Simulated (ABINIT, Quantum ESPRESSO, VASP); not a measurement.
# KCrF6 (R-3, 8 atoms in the cell) computed with different codes at matched settings

Self-consistent single point.

```xyz
8
Lattice="3.6495 2.1071 2.3680 -3.6495 2.1071 2.3680 0.0000 -4.2141 2.3680" Properties=species:S:1:pos:R:3 pbc="T T T"
K      0.0000     0.0000     0.0000
Cr     0.0000     0.0000     3.5520
F      1.1632     0.8605     2.5258
F     -1.1632    -0.8605     4.5782
F     -1.3268     0.5771     2.5258
F      1.3268    -0.5771     4.5782
F      0.1636    -1.4376     2.5258
F     -0.1636     1.4376     4.5782
```
Moments meant for the start (each program seeds them in its own way; μB, in the order of the atoms K Cr F F F F F F): 0.0 3.0 0.0 0.0 0.0 0.0 0.0 0.0.

Shared settings, as Quantum ESPRESSO writes them: occupations = smearing; smearing = fermi-dirac; degauss = 0.00147 Ry; nspin = 2; K_POINTS = automatic 3 3 3 0 0 0. Potentials and cutoffs stand in the table.

```tsv
code	model	pressure (GPa)	largest force (eV/Å)	gap on the mesh (eV)	size of the net moment (μB/atom)	cutoff
ABINIT	PBEsol+U, PAW (JTH v2.0 PBE PAW, files made for PBE)	1.79	0.248	2.160	0.12	30 Ha
VASP	PBEsol+U, VASP's PBE PAW potentials (set 64)	-7.46	0.320	2.262	0.12	400 eV
Quantum ESPRESSO	PBEsol+U, PseudoDojo standard norm-conserving (PBESOL) pseudopotentials	2.61	0.332	0.475	0.12	95 Ry
```

Hubbard term: atomic; U Cr-3d 8 eV.

Gaps are read on the mesh.

On ABINIT's run: with one magnetic atom in the cell only a parallel order is possible. With U or open f shells several self-consistent states can exist.

The spread over the programs that give each value: pressure within 10.07 GPa; largest force within 0.084 eV/Å; gap on the mesh within 1.787 eV; size of the net moment within 0.00 μB/atom.

The same U acts on different projectors in each program, which moves gaps, moments and pressures. In the pressure, VASP (by 9.25) lies more than 1 GPa from the median of the plane-wave programs. In the gap, Quantum ESPRESSO (by 1.685) lies more than 0.12 eV from the median of the plane-wave programs.

VASP's run is marked for a possible Pulay error in its stress at this cutoff; no cutoff test was made.

The starting cell comes from a database of computed structures (which also holds hypothetical and non-ambient phases and stackings), without a prior relaxation at this level.

Left out of this page: unnamed code (with a known weakness of the program); SIESTA (not drawn, or without a comparable value).
